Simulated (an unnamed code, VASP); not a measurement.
# Co3Sn2Se2: VASP beside the unnamed code

The input INCAR:

```
SYSTEM = Co3Sn2Se2
  PREC = Accurate
  ENCUT = 520
  EDIFF = 1E-7
  ISMEAR = -1
  SIGMA = 0.1
  LREAL = .False.
  LASPH = .True.
  NELM = 100
  ALGO = Normal
  ISIF = 2
  LWAVE = .False.
  LCHARG = .False.
  GGA = PE
  NBANDS = 42
```

KPOINTS

```
regular mesh
0
Gamma
  4 4 4
  0 0 0
```

POSCAR

```
Co3Sn2Se2
1.0
    2.7537980000      4.7697130000      0.0000000000
   -2.7537980000      4.7697130000      0.0000000000
    0.0000000000     -3.1798050000      4.4984760000
Co Se Sn
3 2 2
Direct
    0.0000000000      0.0000000000      0.5000000000
    0.5000000000      0.0000000000      0.5000000000
    0.0000000000      0.5000000000      0.5000000000
    0.2830000000      0.2830000000      0.8490000000
    0.7170000000      0.7170000000      0.1510000000
    0.5000000000      0.5000000000      0.5000000000
    0.0000000000      0.0000000000      0.0000000000
```

Input for the unnamed code:

```yaml
crystal:
  lattice:
    - [2.753798, 4.769713, 0.0]
    - [-2.753798, 4.769713, 0.0]
    - [0.0, -3.179805, 4.498476]
  atoms:
    - { symbol: Co, position: [0.0, 0.0, 0.5] }
    - { symbol: Co, position: [0.5, 0.0, 0.5] }
    - { symbol: Co, position: [0.0, 0.5, 0.5] }
    - { symbol: Se, position: [0.283, 0.283, 0.849] }
    - { symbol: Se, position: [0.717, 0.717, 0.151] }
    - { symbol: Sn, position: [0.5, 0.5, 0.5] }
    - { symbol: Sn, position: [0.0, 0.0, 0.0] }
  symmetry: { tolerance: 0.0003 }
kpoints:
  mp_grid: { grid: [4, 4, 4], shift: [0, 0, 0] }
magnetization:
  spin_polarized: false
scf:
  occupations: { method: fermi_dirac }
hamiltonian:
  pseudopotentials: { kind: paw }
  xc: pbe
basis:
  ecutwfc: 420
output:
  forces: true
  stress: true
  eigenvalues: true
```

The cell was built by a generator and needn't be a form met in nature.

Alike in both runs: task single point; functional PBE; k mesh 4 × 4 × 4; no spin polarisation.

|  | VASP | unnamed code |
| --- | --- | --- |
| version | VASP 6.6.1 | unnamed code |
| potentials or method | VASP PAW PBE potentials, release 64 (Co, Se, Sn_d) | PAW plane waves |
| plane-wave cutoff (eV) | 520 | 420 |
| occupations | fermi-dirac, width 0.1 eV | fermi-dirac |
| valence electrons in the cell | 67 | 111 |

|  | VASP | unnamed code | unnamed code less VASP |
| --- | --- | --- | --- |
| gap on the k mesh at the Fermi level (eV) | none | none | - |
| pressure (GPa) | 2.1 | 2.0 | -0.08 |
| largest component of the traceless stress (GPa) | 3.26 | 3.21 | -0.050 |
| rms of the force components (eV/Å) | 0.323 | 0.315 | -0.0080 |

Atom by atom the forces differ by 0.008 eV/Å (rms over components). A gap of «none» marks a metal or a gap that the smearing closes. The two sets of potentials don't hold the same shells in valence. The unnamed code warned: «structure_snapped_to_symmetry».

Caveats: the run has no spin polarisation; forces of over 1 eV/Å show positions far from the minimum, so gaps and moduli don't describe the material at rest. Spin polarisation is off, so any magnetic state and its effect on volume and gap are missing.

Run times:

- unnamed code: 7.8 s of wall time on 1 thread of an Arm Neoverse V1, started by `dft run input.yaml --threads 1 --pin off --max-ram 2560MiB --backend cpu --events-out ev --progress --plain --runs-dir out`.

Each time is that of a single run on a shared host, so it is rough. A time includes anything else that the run computed. The unnamed code was a development build. These times show the scale of the cost.
